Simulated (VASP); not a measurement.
A run of VASP 6.6.1 is set up as follows.

File INCAR:

```
SYSTEM = Al9HC
PREC = Accurate
ENCUT = 520
EDIFF = 1E-6
ISMEAR = -1
SIGMA = 0.15
LREAL = Auto
LASPH = .True.
NELM = 80
ALGO = Fast
ISIF = 2
LWAVE = .False.
LCHARG = .True.
GGA = PE
LELF = .True.
LVHAR = .True.
NBANDS = 49
```

The input KPOINTS:

```
regular mesh
0
Gamma
  3 2 1
  0 0 0
```

Contents of POSCAR:

```
Al9HC
1.0
    5.7275650000      0.0000000000      0.0000000000
    4.2956740000      7.4403250000      0.0000000000
    0.0000000000      0.0000000000     19.6765370000
Al C H
18 2 2
Direct
    0.1666684695      0.1111107378      0.0508219510
    0.6666715249      0.1111107378      0.0508219510
    0.1666708227      0.4444429511      0.0508219510
    0.6666738781      0.4444429511      0.0508219510
    0.1666731759      0.7777751644      0.0508219510
    0.6666762313      0.7777751644      0.0508219510
   -0.1647165923      0.2220198714      0.1711480023
    0.3334119848      0.2225171615      0.1718188521
   -0.1661961192      0.5550698390      0.1718340987
    0.3349637426      0.5554596069      0.1722101811
   -0.1650492110      0.8890875063      0.1721593591
    0.3330113637      0.8886977383      0.1714326052
    0.0000705614     -0.0000940819      0.2932019999
    0.4986705951     -0.0009004983      0.2918196429
    0.0011143545      0.3333859744      0.2932985616
    0.5018170405      0.3335472577      0.2923532733
    0.0000263142      0.6664493823      0.2933900411
    0.5001415054      0.6664628225      0.2929275614
    0.8665879980      0.1897632160      0.4383545743
    1.1042935487      0.1592269155      0.4329776119
    0.6691062508      0.2251917759      0.4116781322
    1.2818641042      0.1299540007      0.3983221235
```

Potentials or basis: VASP PAW PBE potentials, release 64 (Al, C, H).

Launch:

```bash
$ cat potpaw_PBE.64/Al/POTCAR potpaw_PBE.64/C/POTCAR potpaw_PBE.64/H/POTCAR > POTCAR
$ mpirun -np 1 vasp_std > vasp.out
```

Question: Predict the band gap on the k mesh.

Answer: None (metal or under the smearing width).

Question: What does it give for the largest force?

Answer: 1.857 eV/Å.

Forces on the atoms (eV/Å):
```
Al   0.000 -0.012  0.008
Al  -0.007  0.016  0.035
Al   0.008 -0.019  0.037
Al  -0.002 -0.004  0.037
Al   0.027  0.014  0.044
Al  -0.022  0.009  0.064
Al  -0.006  0.007 -0.008
Al   0.012  0.000 -0.022
Al  -0.005 -0.002 -0.016
Al   0.007 -0.005 -0.012
Al  -0.004  0.008 -0.028
Al  -0.002 -0.006 -0.019
Al   0.008 -0.048 -0.111
Al   0.096 -0.100 -0.274
Al  -0.044  0.067 -0.161
Al  -0.052  0.066 -0.229
Al   0.006  0.000 -0.030
Al   0.001 -0.003 -0.043
C    1.234 -0.036 -1.365
C   -1.578  0.210 -0.955
H    0.999 -0.330  1.452
H   -0.674  0.169  1.597
```

Caveat: the k mesh is coarse (spacing up to 0.42 Å⁻¹), so the values aren't converged; the standard files for N, O and F lose accuracy on very short bonds.

The PBE single point behind this (22 atoms in its input) needed 4.1 min (wall time) on one MPI rank of Intel Xeon 6975P-C (Granite Rapids). The host was shared, so the time is rough.
